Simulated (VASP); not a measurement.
Method: PBE GGA, VASP's PBE PAW potentials (set 64) (plane waves; VASP).

A VASP calculation is set up with these files.

**POSCAR**
```
Ni3Si
1
    3.5100000000     0.0000000000     0.0000000000
    0.0000000000     3.5100000000     0.0000000000
    0.0000000000     0.0000000000     3.5100000000
Si Ni
1 3
Direct
  0.0000000000   0.0000000000   0.0000000000
  0.0000000000   0.5000000000   0.5000000000
  0.5000000000   0.0000000000   0.5000000000
  0.5000000000   0.5000000000   0.0000000000
```

### INCAR
```
SYSTEM = Ni3Si
PREC = Accurate
ENCUT = 480
EDIFF = 1E-6
NELM = 100
ALGO = Normal
LREAL = .FALSE.
LASPH = .TRUE.
ISMEAR = 1
SIGMA = 0.1
GGA = PE
LMAXMIX = 4
LWAVE = .FALSE.
LCHARG = .FALSE.
IBRION = 2
ISIF = 3
NSW = 60
EDIFFG = -0.02
```

File KPOINTS:
```
Automatic mesh
0
Gamma
8 8 8
0 0 0
```

POTCAR, in this order: Si Ni (PBE.64 set). Program: vasp_std.

What VASP printed:

OUTCAR:
```
 ion  position               nearest neighbor table
   1  0.000  0.000  0.000-   2 2.48   3 2.48   4 2.48   2 2.48   3 2.48   2 2.48   4 2.48   2 2.48
                             3 2.48   4 2.48   3 2.48   4 2.48
   2  0.000  0.500  0.500-   1 2.48   3 2.48   4 2.48   1 2.48   4 2.48   1 2.48   3 2.48   1 2.48
                             3 2.48   4 2.48   4 2.48   3 2.48
   3  0.500  0.000  0.500-   1 2.48   2 2.48   4 2.48   1 2.48   4 2.48   2 2.48   4 2.48   4 2.48
                             1 2.48   2 2.48   1 2.48   2 2.48
   4  0.500  0.500  0.000-   1 2.48   2 2.48   3 2.48   2 2.48   3 2.48   1 2.48   3 2.48   3 2.48
                             1 2.48   2 2.48   2 2.48   1 2.48
  LATTYP: Found a simple cubic cell.
 ALAT       =     3.5100000000
 Subroutine PRICEL returns:
 Original cell was already a primitive cell.
 Subroutine GETGRP returns: Found 48 space group operations
The static configuration has the point symmetry O_h .
The dynamic configuration has the point symmetry O_h .
 Subroutine INISYM returns: Found 48 space group operations
 Subroutine IBZKPT returns following result:
 Found     35 irreducible k-points:

 Following reciprocal coordinates:
            Coordinates               Weight
  0.000000  0.000000  0.000000      1.000000
  0.125000  0.000000  0.000000      6.000000
  0.250000  0.000000  0.000000      6.000000
  0.375000  0.000000  0.000000      6.000000
  0.500000  0.000000  0.000000      3.000000
  0.125000  0.125000  0.000000     12.000000
  0.250000  0.125000  0.000000     24.000000
  0.375000  0.125000  0.000000     24.000000
  0.500000  0.125000  0.000000     12.000000
  0.250000  0.250000  0.000000     12.000000
  0.375000  0.250000  0.000000     24.000000
  0.500000  0.250000  0.000000     12.000000
  0.375000  0.375000  0.000000     12.000000
  0.500000  0.375000  0.000000     12.000000
  0.500000  0.500000  0.000000      3.000000
  0.125000  0.125000  0.125000      8.000000
  0.250000  0.125000  0.125000     24.000000
  0.375000  0.125000  0.125000     24.000000
  0.500000  0.125000  0.125000     12.000000
  0.250000  0.250000  0.125000     24.000000
  0.375000  0.250000  0.125000     48.000000
  0.500000  0.250000  0.125000     24.000000
  0.375000  0.375000  0.125000     24.000000
  0.500000  0.375000  0.125000     24.000000
  0.500000  0.500000  0.125000      6.000000
  0.250000  0.250000  0.250000      8.000000
  0.375000  0.250000  0.250000     24.000000
  0.500000  0.250000  0.250000     12.000000
  0.375000  0.375000  0.250000     24.000000
  0.500000  0.375000  0.250000     24.000000
  0.500000  0.500000  0.250000      6.000000
  0.375000  0.375000  0.375000      8.000000
  0.500000  0.375000  0.375000     12.000000
  0.500000  0.500000  0.375000      6.000000
  0.500000  0.500000  0.500000      1.000000
   k-points           NKPTS =     35   k-points in BZ     NKDIM =     35   number of bands    NBANDS=     21
   number of dos      NEDOS =    301   number of ions     NIONS =      4
   total plane-waves  NPLWV =  21952
   dimension x,y,z NGX =    28 NGY =   28 NGZ =   28
   dimension x,y,z NGXF=    56 NGYF=   56 NGZF=   56
   ions per type =               1   3
   PREC   = accura    normal or accurate (medium, high low for compatibility)
   ISTART =      0    job   : 0-new  1-cont  2-samecut
   ICHARG =      2    charge: 1-file 2-atom 10-const
   ISPIN  =      1    spin polarized calculation?
   LNONCOLLINEAR =      F non collinear calculations
   LSORBIT =      F    spin-orbit coupling
   INIWAV =      1    electr: 0-lowe 1-rand  2-diag
   ENCUT  =  480.0 eV  35.28 Ry    5.94 a.u.   6.27  6.27  6.27*2*pi/ulx,y,z
   NELM   =    100;   NELMIN=  2; NELMDL= -5     # of ELM steps
   EDIFF  = 0.1E-05   stopping-criterion for ELM
   LREAL  =      F    real-space projection
   NLSPLINE    = F    spline interpolate recip. space projectors
...
```

### OSZICAR
```
       N       E                     dE             d eps       ncg     rms          rms(c)
DAV:   1     0.191173647631E+03    0.19117E+03   -0.14895E+04  1478   0.203E+03
DAV:   2    -0.168089836287E+02   -0.20798E+03   -0.20074E+03  1470   0.362E+02
DAV:   3    -0.271554814438E+02   -0.10346E+02   -0.99297E+01  1621   0.108E+02
DAV:   4    -0.273897089315E+02   -0.23423E+00   -0.23271E+00  1738   0.143E+01
DAV:   5    -0.273983070717E+02   -0.85981E-02   -0.85932E-02  1758   0.258E+00    0.195E+01
DAV:   6    -0.272601797924E+02    0.13813E+00   -0.56118E+01  1707   0.122E+02    0.171E+01
DAV:   7    -0.237375516217E+02    0.35226E+01   -0.16452E+01  1636   0.675E+01    0.404E+00
DAV:   8    -0.236977777939E+02    0.39774E-01   -0.69709E-01  1549   0.640E+00    0.143E+00
DAV:   9    -0.236805401735E+02    0.17238E-01   -0.33694E-02  1991   0.263E+00    0.567E-01
DAV:  10    -0.236782858282E+02    0.22543E-02   -0.31485E-03  1902   0.448E-01    0.230E-01
DAV:  11    -0.236779324693E+02    0.35336E-03   -0.71066E-04  2272   0.314E-01    0.529E-02
DAV:  12    -0.236779220245E+02    0.10445E-04   -0.10182E-04  1610   0.118E-01    0.148E-02
DAV:  13    -0.236779214888E+02    0.53579E-06   -0.67089E-06  1584   0.181E-02
   1 F= -.23677921E+02 E0= -.23678380E+02  d E =-.236779E+02
       N       E                     dE             d eps       ncg     rms          rms(c)
DAV:   1    -0.237077961438E+02   -0.29874E-01   -0.34234E-01  1495   0.929E+00    0.152E+00
DAV:   2    -0.237065774056E+02    0.12187E-02   -0.39211E-01  1680   0.106E+01    0.125E+00
DAV:   3    -0.236786287653E+02    0.27949E-01   -0.11161E-01  1656   0.581E+00    0.227E-01
DAV:   4    -0.236779931253E+02    0.63564E-03   -0.37106E-03  1499   0.432E-01    0.676E-02
DAV:   5    -0.236779169719E+02    0.76153E-04   -0.17197E-04  1834   0.157E-01    0.391E-02
DAV:   6    -0.236779006633E+02    0.16309E-04   -0.57513E-05  2130   0.683E-02    0.952E-03
DAV:   7    -0.236779009135E+02   -0.25015E-06   -0.60154E-06  1443   0.253E-02
   2 F= -.23677901E+02 E0= -.23678360E+02  d E =0.205753E-04
       N       E                     dE             d eps       ncg     rms          rms(c)
DAV:   1    -0.236853124922E+02   -0.74118E-02   -0.79738E-02  1480   0.451E+00    0.741E-01
DAV:   2    -0.236851743100E+02    0.13818E-03   -0.92942E-02  1685   0.514E+00    0.614E-01
DAV:   3    -0.236784188317E+02    0.67555E-02   -0.26874E-02  1674   0.284E+00    0.111E-01
DAV:   4    -0.236782705081E+02    0.14832E-03   -0.89235E-04  1499   0.211E-01    0.338E-02
DAV:   5    -0.236782491419E+02    0.21366E-04   -0.50686E-05  1834   0.873E-02    0.176E-02
DAV:   6    -0.236782468135E+02    0.23284E-05   -0.10992E-05  2044   0.287E-02    0.488E-03
DAV:   7    -0.236782475122E+02   -0.69874E-06   -0.83260E-07   850   0.891E-03
   3 F= -.23678248E+02 E0= -.23678706E+02  d E =-.326023E-03
```

OUTCAR:
```
------------------------ aborting loop because EDIFF is reached ----------------------------------------
  FORCE on cell =-STRESS in cart. coord.  units (eV):
  Direction    XX          YY          ZZ          XY          YZ          ZX
  --------------------------------------------------------------------------------------
  Total        0.0107950      0.0107950      0.0107950      0.0000000      0.0000000      0.0000000
  in kB        0.4013808      0.4013808      0.4013808      0.0000000      0.0000000      0.0000000
  external PRESSURE =       0.4013808 kB  Pullay stress =       0.0000000 kB
  volume of cell :       43.09
      direct lattice vectors                 reciprocal lattice vectors
     3.505845097 -0.000000000 -0.000000000     0.285237930  0.000000000  0.000000000
    -0.000000000  3.505845097 -0.000000000     0.000000000  0.285237930  0.000000000
     0.000000000 -0.000000000  3.505845097     0.000000000  0.000000000  0.285237930
 POSITION                                       TOTAL-FORCE (eV/Angst)
 -----------------------------------------------------------------------------------
      0.00000      0.00000      0.00000         0.000000      0.000000      0.000000
     -0.00000      1.75292      1.75292        -0.000000     -0.000000      0.000000
      1.75292     -0.00000      1.75292         0.000000     -0.000000      0.000000
      1.75292      1.75292     -0.00000         0.000000      0.000000      0.000000
 -----------------------------------------------------------------------------------
    total drift:                                0.000000      0.000000      0.000000
  FREE ENERGIE OF THE ION-ELECTRON SYSTEM (eV)
  ---------------------------------------------------
  free  energy   TOTEN  =       -23.6782475122 eV

  energy  without entropy=      -23.6796217171  energy(sigma->0) =      -23.67870558

 reached required accuracy - stopping structural energy minimisation
```
(Selected blocks of OUTCAR.)

### CONTCAR
```
Ni3Si
   1.00000000000000
     3.5058450972290744   -0.0000000000000000   -0.0000000000000000
    -0.0000000000000000    3.5058450972290744   -0.0000000000000000
     0.0000000000000000   -0.0000000000000000    3.5058450972290744
  Si              Ni
     1     3
Direct
     0.0000000000000000    0.0000000000000000    0.0000000000000000
     0.0000000000000000    0.5000000000000000    0.5000000000000000
     0.5000000000000000    0.0000000000000000    0.5000000000000000
     0.5000000000000000    0.5000000000000000    0.0000000000000000
```

The compound is Ni3Si in the L1_2 structure. This run relaxes it. Symmetry was kept, so distortions that lower it aren't found. The start is a generated cell with a = 3.51 Å, not an earlier relaxation's result. The run is not spin-polarised, so no magnetic state was tried.
